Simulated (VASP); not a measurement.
Input:

```
O2Si
1.0
    0.00000     3.71827     3.71827
    3.71827     0.00000     3.71827
    3.71827     3.71827     0.00000
Si O
2 4
Direct
  0.25000   0.25000   0.25000
  0.00000   0.00000   0.00000
  0.12500   0.12500   0.62500
  0.12500   0.62500   0.12500
  0.12500   0.12500   0.12500
  0.62500   0.12500   0.12500
```

Method: PBEsol GGA, VASP's PBE PAW potentials (set 64) (plane waves; VASP). Run with 520 eV cut-off, Gaussian smearing of 0.050 eV, potentials Si O.

Q: Give the energies of bands 6 to 19 at the high-symmetry points, in eV from the valence-band maximum.

A: 
| band | Γ | X | U | L | W |
|---|---|---|---|---|---|
| 6 | -5.97 | -7.84 | -7.50 | -6.59 | -7.83 |
| 7 | -5.97 | -5.46 | -5.53 | -5.72 | -5.48 |
| 8 | -5.97 | -5.46 | -5.46 | -5.72 | -5.48 |
| 9 | -2.56 | -2.81 | -3.05 | -3.06 | -2.96 |
| 10 | -2.56 | -2.81 | -2.71 | -2.40 | -2.96 |
| 11 | -2.05 | -2.48 | -2.52 | -2.40 | -2.18 |
| 12 | -2.05 | -2.48 | -1.95 | -1.99 | -2.18 |
| 13 | -2.05 | -1.42 | -1.59 | -1.99 | -1.43 |
| 14 | -0.01 | -1.42 | -1.22 | -0.99 | -1.43 |
| 15 | -0.01 | -0.66 | -1.12 | -0.99 | -0.80 |
| 16 | -0.01 | -0.66 | -0.50 | 0.00 | -0.80 |
| 17 | 5.47 | 8.32 | 8.54 | 7.53 | 8.79 |
| 18 | 8.54 | 8.32 | 8.65 | 8.21 | 8.79 |
| 19 | 8.54 | 10.42 | 8.97 | 8.55 | 9.27 |

The gap is indirect, 5.47 eV, from the valence maximum at L to the conduction minimum at Γ.

The structure comes from a computed database's SiO2 entry (Fd-3m); how it stands against other phases isn't given here. It was relaxed first.
